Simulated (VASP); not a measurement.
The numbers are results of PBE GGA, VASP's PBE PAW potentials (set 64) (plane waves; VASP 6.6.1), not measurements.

A VASP calculation is set up with these files.

**POSCAR**
```
Si2Mo
1.0
 -1.6335320000   1.6335320000   3.9846940000
  1.6335320000  -1.6335320000   3.9846940000
  1.6335320000   1.6335320000  -3.9846940000
Si Mo
2 1
direct
  0.6645700000   0.6645700000   0.0000000000
  0.3354300000   0.3354300000   0.0000000000
  0.0000000000   0.0000000000   0.0000000000
```

### INCAR
```
SYSTEM = Si2Mo
PREC = Accurate
ENCUT = 300
EDIFF = 1E-6
NELM = 100
ALGO = Normal
LREAL = .FALSE.
LASPH = .TRUE.
ISMEAR = 0
SIGMA = 0.2
GGA = PE
LMAXMIX = 4
LWAVE = .FALSE.
LCHARG = .FALSE.
ISIF = 2
```

**KPOINTS**
```
Automatic
0
Gamma
 17 17 17
0 0 0
```

POTCAR, in this order: Si Mo_sv (PBE.64 set). Program: vasp_std.

At this cut-off the stress carries a Pulay error, which pulls relaxed volumes low.

**Question.** Predict the energy per atom (σ→0), pressure, band gap (on the k-mesh).

**Answer.** 
```
Quantity                                                     Value
------------------------  ----------------------------------------
energy per atom (σ→0)                               -7.734 eV/atom
band gap (on the k-mesh)  none (metal, semimetal or under 0.01 eV)
pressure                                                 -8.16 GPa
```

### OSZICAR
```
...
DAV:   7    -0.232422411708E+02    0.16589E+00   -0.14445E+00 13725   0.743E+00    0.387E+00
DAV:   8    -0.232060090876E+02    0.36232E-01   -0.12492E-01 14551   0.282E+00    0.454E-01
DAV:   9    -0.232051981225E+02    0.81097E-03   -0.24560E-03 15244   0.403E-01    0.260E-01
DAV:  10    -0.232051502107E+02    0.47912E-04   -0.84219E-04 14516   0.265E-01    0.557E-02
DAV:  11    -0.232051312082E+02    0.19002E-04   -0.32103E-04 14187   0.138E-01    0.421E-02
DAV:  12    -0.232051254717E+02    0.57365E-05   -0.27958E-05 13968   0.377E-02    0.116E-02
DAV:  13    -0.232051250221E+02    0.44959E-06   -0.16013E-06  9030   0.753E-03
   1 F= -.23205125E+02 E0= -.23202408E+02  d E =-.543359E-02
```

The structure comes from a computed database's Si2Mo entry, with the cell scaled on purpose; it is stretched here, hence the negative pressure. How it stands against other phases isn't given here. The cell was not relaxed at this level.
